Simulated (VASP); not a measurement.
```
CELL_PARAMETERS angstrom
      0.00000     2.20832     2.16010
      2.14997     0.00000     2.16010
      2.14997     2.20832     0.00000
ATOMIC_POSITIONS crystal
  Nb 0.00000 0.00000 0.00000
  N  0.48776 0.51224 0.51224
```

Level of theory: PBE GGA, VASP's PBE PAW potentials (set 64) (plane waves; VASP 6.6.1). Numerical set-up: 520 eV cut-off, 13×13×13 Γ-centred mesh, first-order Methfessel-Paxton smearing of 0.10 eV, potentials Nb_sv N.

### Question
Estimate the energy per atom (σ→0), pressure, band gap (on the k-mesh) with the smallest direct gap where there is one.

### Answer

band gap (on the k-mesh): none (metal, semimetal or under 0.01 eV)
energy per atom (σ→0): -10.226 eV/atom
pressure: 18.17 GPa

Only differences to runs with the same potentials and settings are physical.

The compound is NbN in the rock salt structure, the cubic δ form, which competes with hexagonal ones. The cell was not relaxed at this level, atoms are displaced from their ideal sites.
